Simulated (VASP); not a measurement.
Computed with modified Becke-Johnson potential (mBJ), VASP's PBE PAW potentials (set 64) (plane waves; VASP).

The input files of a VASP run:

KPOINTS:
```
K-points
0
Gamma
  6 6 4
0 0 0
```

**KPOINTS_OPT**
```
k-points along high-symmetry lines
15
Line-mode
Reciprocal
  0.000000   0.000000   0.000000 ! GAMMA
  0.500000   0.500000   0.000000 ! S

  0.000000   0.000000   0.000000 ! GAMMA
  0.000000   0.000000   0.500000 ! Z

  0.000000   0.000000   0.000000 ! GAMMA
  0.500000   0.000000   0.000000 ! X

  0.000000   0.000000   0.000000 ! GAMMA
  0.000000   0.500000   0.000000 ! Y

  0.000000   0.000000   0.000000 ! GAMMA
  0.500000   0.000000   0.500000 ! U

  0.000000   0.000000   0.000000 ! GAMMA
  0.000000   0.500000   0.500000 ! T

  0.500000   0.500000   0.000000 ! S
  0.500000   0.500000   0.500000 ! R

  0.000000   0.000000   0.500000 ! Z
  0.500000   0.500000   0.500000 ! R
```

### INCAR
```
SYSTEM = GaP
PREC = Accurate
ENCUT = 400
EDIFF = 1E-6
NELM = 200
ALGO = Normal
LREAL = .FALSE.
LASPH = .TRUE.
ISMEAR = 0
SIGMA = 0.05
METAGGA = MBJ
LMIXTAU = .TRUE.
LMAXMIX = 4
LWAVE = .FALSE.
LCHARG = .FALSE.
LORBIT = 11
ISIF = 0
```

**POSCAR**
```
GaP
1
    3.7312515145     0.0000000000     0.0000000000
    0.0000000000     3.7312515145     0.0000000000
    0.0000000000     0.0000000000     5.5717310171
Ga P
2 2
Direct
  0.0000000000   0.0000000000   0.0000000000
  0.5000000000   0.5000000000   0.5000000000
  0.5000000000   0.0000000000   0.2500000000
  0.0000000000   0.5000000000   0.7500000000
```

POTCAR, in this order: Ga_d P (PBE.64 set). Program: vasp_std. Read from the step before: WAVECAR.

Output

**OUTCAR**
```
 ion  position               nearest neighbor table
   1  0.000  0.000  0.000-   3 2.33   4 2.33   4 2.33   3 2.33
   2  0.500  0.500  0.500-   3 2.33   4 2.33   3 2.33   4 2.33
   3  0.500  0.000  0.250-   1 2.33   2 2.33   2 2.33   1 2.33
   4  0.000  0.500  0.750-   1 2.33   2 2.33   1 2.33   2 2.33
  LATTYP: Found a simple tetragonal cell.
 ALAT       =     3.7312515145
 C/A-ratio  =     1.4932606380
 Subroutine PRICEL returns following result:
  LATTYP: Found a body centered tetragonal cell.
 ALAT       =     3.7312515145
 C/A-ratio  =     1.4932606380
 Subroutine GETGRP returns: Found  8 space group operations
The static configuration has the point symmetry D_2d.
The dynamic configuration has the point symmetry D_2d.
 Subroutine INISYM returns: Found  8 space group operations
 Subroutine IBZKPT returns following result:
 Found     30 irreducible k-points:

 Following reciprocal coordinates:
            Coordinates               Weight
  0.000000  0.000000  0.000000      1.000000
  0.166667  0.000000  0.000000      4.000000
  0.333333  0.000000  0.000000      4.000000
  0.500000  0.000000  0.000000      2.000000
...
```

**OSZICAR**
```
       N       E                     dE             d eps       ncg     rms          rms(c)
DAV:   1     0.260956961798E+03    0.26096E+03   -0.48302E+00  1740   0.322E+01    0.198E+00
DAV:   2     0.260807737317E+03   -0.14922E+00   -0.29701E+00  1564   0.145E+01    0.487E+00
DAV:   3     0.260952039879E+03    0.14430E+00   -0.14803E-01  1542   0.361E+00    0.433E+00
DAV:   4     0.262196255855E+03    0.12442E+01   -0.18132E-01  1874   0.481E+00    0.244E+00
DAV:   5     0.262635713077E+03    0.43946E+00   -0.14861E-01  1344   0.286E+00    0.162E+00
DAV:   6     0.262975027732E+03    0.33931E+00   -0.27973E-02  1320   0.109E+00    0.818E-01
DAV:   7     0.263153323019E+03    0.17830E+00   -0.70485E-03  1482   0.672E-01    0.278E-01
DAV:   8     0.263152657623E+03   -0.66540E-03   -0.47544E-03  1344   0.470E-01    0.169E-01
DAV:   9     0.263035694161E+03   -0.11696E+00   -0.26664E-03  1442   0.485E-01    0.485E-02
DAV:  10     0.263036155421E+03    0.46126E-03   -0.13498E-04  1548   0.774E-02    0.524E-02
DAV:  11     0.263037977283E+03    0.18219E-02   -0.43807E-06  1422   0.151E-02    0.533E-02
DAV:  12     0.263039804822E+03    0.18275E-02   -0.28147E-06   948   0.298E-02    0.645E-02
DAV:  13     0.263021750835E+03   -0.18054E-01   -0.26535E-04  1870   0.251E-01    0.205E-01
DAV:  14     0.262996921351E+03   -0.24829E-01   -0.39947E-04  1350   0.143E-01    0.204E-01
DAV:  15     0.263007260221E+03    0.10339E-01   -0.85326E-05  1620   0.101E-01    0.682E-02
DAV:  16     0.263010382411E+03    0.31222E-02   -0.13081E-05  1614   0.251E-02    0.249E-02
DAV:  17     0.263009356343E+03   -0.10261E-02   -0.11125E-06   882   0.141E-02    0.307E-02
DAV:  18     0.263012169129E+03    0.28128E-02   -0.30625E-06  1116   0.165E-02    0.618E-03
DAV:  19     0.263011789604E+03   -0.37953E-03   -0.88209E-07   858   0.960E-03    0.339E-03
DAV:  20     0.263011192646E+03   -0.59696E-03   -0.40036E-07   714   0.550E-03    0.164E-03
DAV:  21     0.263011124755E+03   -0.67891E-04   -0.22993E-07   714   0.586E-03    0.369E-03
DAV:  22     0.263010706971E+03   -0.41778E-03   -0.82760E-08   708   0.342E-03    0.248E-03
DAV:  23     0.263010611917E+03   -0.95053E-04   -0.42422E-08   684   0.185E-03    0.212E-03
DAV:  24     0.263010406151E+03   -0.20577E-03   -0.14114E-08   696   0.101E-03    0.632E-04
DAV:  25     0.263010384562E+03   -0.21589E-04   -0.83794E-09   690   0.814E-04    0.249E-04
DAV:  26     0.263010421965E+03    0.37403E-04   -0.28047E-09   678   0.452E-04    0.283E-04
DAV:  27     0.263010444041E+03    0.22076E-04   -0.91983E-10   678   0.344E-04    0.237E-04
DAV:  28     0.263010481951E+03    0.37910E-04   -0.47159E-10   678   0.263E-04    0.740E-05
DAV:  29     0.263010492817E+03    0.10866E-04   -0.26188E-10   678   0.136E-04    0.643E-05
DAV:  30     0.263010500502E+03    0.76851E-05   -0.83849E-11   678   0.822E-05    0.987E-06
DAV:  31     0.263010504160E+03    0.36583E-05   -0.49976E-11   678   0.608E-05    0.129E-05
DAV:  32     0.263010508234E+03    0.40737E-05   -0.26514E-11   666   0.409E-05    0.373E-06
DAV:  33     0.263010508816E+03    0.58199E-06   -0.13186E-11   660   0.265E-05
   1 F= 0.26301051E+03 E0= 0.26301051E+03  d E =-.196903E-16
       N       E                     dE             ncg
       N       E                     dE             ncg
       N       E                     dE             ncg
       N       E                     dE             ncg
```

OUTCAR:
```
------------------------ aborting loop because EDIFF is reached ----------------------------------------
  volume of cell :       77.57
      direct lattice vectors                 reciprocal lattice vectors
     3.731251514  0.000000000  0.000000000     0.268006591  0.000000000  0.000000000
     0.000000000  3.731251514  0.000000000     0.000000000  0.268006591  0.000000000
     0.000000000  0.000000000  5.571731017     0.000000000  0.000000000  0.179477437
  FREE ENERGIE OF THE ION-ELECTRON SYSTEM (eV)
  ---------------------------------------------------
  free  energy   TOTEN  =       263.0105088161 eV

  energy  without entropy=      263.0105088161  energy(sigma->0) =      263.01050882

     CMBJ =    1.0000

     CMBJA=   -0.0120

     CMBJB=    1.0230

     CMBJE=    0.5000

    CMBJ =    1.2201

 total charge

# of ion       s       p       d       tot
------------------------------------------
    1        0.749   0.750  10.033  11.531
    2        0.749   0.750  10.033  11.531
    3        0.993   1.612   0.000   2.605
    4        0.993   1.612   0.000   2.605
--------------------------------------------------
tot          3.484   4.723  20.066  28.273
```
(Selected blocks of OUTCAR.)

### OUTCAR
```
 val. band max:        5.0890400837   @ k =   0.0000   0.0000   0.0000

 cond. band min:       7.1743488803   @ k =   0.5000   0.5000   0.0000


 Fermi energy:         5.3657231173

 k-point     1 :       0.0000    0.0000    0.0000
  band No.  band energies     occupation
      1      -9.8592      2.00000
      2      -9.7369      2.00000
      3      -9.7255      2.00000
      4      -9.7255      2.00000
      5      -9.6583      2.00000
      6      -9.6583      2.00000
      7      -9.5947      2.00000
      8      -9.5731      2.00000
      9      -9.5661      2.00000
     10      -9.5545      2.00000
     11      -7.6071      2.00000
     12      -4.7275      2.00000
     13      -1.8355      2.00000
     14       2.5617      2.00000
     15       2.5617      2.00000
     16       4.7215      2.00000
     17       5.0890      2.00000
     18       5.0890      2.00000
     19       7.5701      0.00000
     20       7.9334      0.00000
     21       8.2438      0.00000
     22       9.5579      0.00000

 k-point     2 :       0.1667    0.0000    0.0000
  band No.  band energies     occupation
      1      -9.8519      2.00000
      2      -9.7468      2.00000
      3      -9.7276      2.00000
      4      -9.7205      2.00000
      5      -9.6683      2.00000
      6      -9.6623      2.00000
      7      -9.5876      2.00000
      8      -9.5754      2.00000
      9      -9.5642      2.00000
     10      -9.5595      2.00000
     11      -7.3492      2.00000
     12      -4.6681      2.00000
     13      -1.6981      2.00000
     14       1.6264      2.00000
     15       2.7631      2.00000
     16       3.5490      2.00000
     17       4.1397      2.00000
     18       5.0083      2.00000
     19       7.9518      0.00000
     20       8.9011      0.00000
     21       9.4916      0.00000
     22       9.5182      0.00000

 k-point     3 :       0.3333    0.0000    0.0000
  band No.  band energies     occupation
      1      -9.8376      2.00000
...
```

mBJ is a potential without an energy functional, so only the levels count. The band edges printed above are those of the 6×6×4 mesh. Along the high-symmetry lines the conduction band's minimum lies lower, at 7.117 eV, 0.86 of the way from GAMMA to S, which gives an indirect gap of 2.03 eV. The cell holds two primitive cells, so its bands are folded and GAMMA also shows states from elsewhere in the primitive zone.

The compound is GaP in the zinc blende structure. This cell is a film held at an in-plane strain of -3 % and -3 %.
